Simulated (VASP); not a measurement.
Level of theory: PBEsol GGA, VASP's PBE PAW potentials (set 64) (plane waves; VASP). Each cell was relaxed at this level, without spin-orbit coupling.

Task: Which of these comes out without a gap?
A) ZnSiP2, I-42d (122)
B) Na, Im-3m (229)
C) ZnGeP2, I-42d (122)
D) BaS3, P-42_1m (113)

Result: B, Na, Im-3m (229). The others have gaps of 1.15 eV (ZnSiP2, I-42d (122)), 1.07 eV (ZnGeP2, I-42d (122)), 1.32 eV (BaS3, P-42_1m (113)).
